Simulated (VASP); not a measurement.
These are optB88-vdW, VASP's PBE PAW potentials (set 64) (plane waves; VASP) values and carry that method's errors.

A VASP calculation is set up with these files.

File POSCAR:
```
BaTiO3
1
    3.9800824233     0.0000000000     0.0000000000
    0.0000000000     3.9800824233     0.0000000000
    0.0000000000     0.0000000000     3.9800824233
Ba Ti O
1 1 3
Direct
  0.0000000000   0.0000000000   0.0000000000
  0.5000000000   0.5000000000   0.5000000000
  0.5000000000   0.0000000000   0.5000000000
  0.0000000000   0.5000000000   0.5000000000
  0.5000000000   0.5000000000   0.0000000000
```

### KPOINTS
```
K-points
0
gamma
  6 6 6
0 0 0
```

**INCAR**
```
LREAL  =  .FALSE.
PREC  =  Accurate
ALGO  =  Normal
NELM  =  100   ! most electronic steps
ISIF  =  2
AGGAC  =  0.0
LWAVE  =  .FALSE.
SYSTEM  =  BaTiO3
ENCUT  =  520
PARAM2  =  0.22
ISMEAR  =  0   ! Gaussian
SIGMA  =  0.05
LMAXMIX  =  4   ! l cut-off of mixed one-centre charges
GGA  =  BO
LASPH  =  .TRUE.
LUSE_VDW  =  .TRUE.
PARAM1  =  0.1833333333
EDIFF  =  1E-7
LCHARG  =  .FALSE.
```

POTCAR, in this order: Ba_sv Ti_sv O (PBE.64 set). Program: vasp_std.

Unless said otherwise, spin-orbit coupling is left out, though it shifts the bands of the heavy elements here.

**Question.** What does the run give for the energy per atom (σ→0), pressure, band gap (on the k-mesh)?

**Answer.** 
- energy per atom (σ→0) = -6.185 eV/atom
- band gap (on the k-mesh) = 1.78 eV
- pressure = 5.59 GPa

File OSZICAR:
```
...
DAV:  10    -0.309241216718E+02    0.11772E-01   -0.77207E-02  1248   0.297E+00    0.428E-01
DAV:  11    -0.309231169199E+02    0.10048E-02   -0.64706E-03  1456   0.681E-01    0.530E-02
DAV:  12    -0.309230804817E+02    0.36438E-04   -0.67420E-04  1176   0.293E-01    0.230E-02
DAV:  13    -0.309230796324E+02    0.84933E-06   -0.60673E-05  1352   0.500E-02    0.109E-02
DAV:  14    -0.309230821390E+02   -0.25066E-05   -0.15644E-05  1320   0.328E-02    0.127E-02
DAV:  15    -0.309230804221E+02    0.17169E-05   -0.96245E-06  1168   0.274E-02    0.900E-04
DAV:  16    -0.309230805179E+02   -0.95806E-07   -0.51363E-07  1136   0.630E-03
   1 F= -.30923081E+02 E0= -.30923081E+02  d E =-.140462E-28
```

The compound is BaTiO3 in the cubic perovskite structure, the ideal cubic form; the compound distorts at low or room temperature. This cell is one point of a volume scan, at 0.97 of the reference volume.
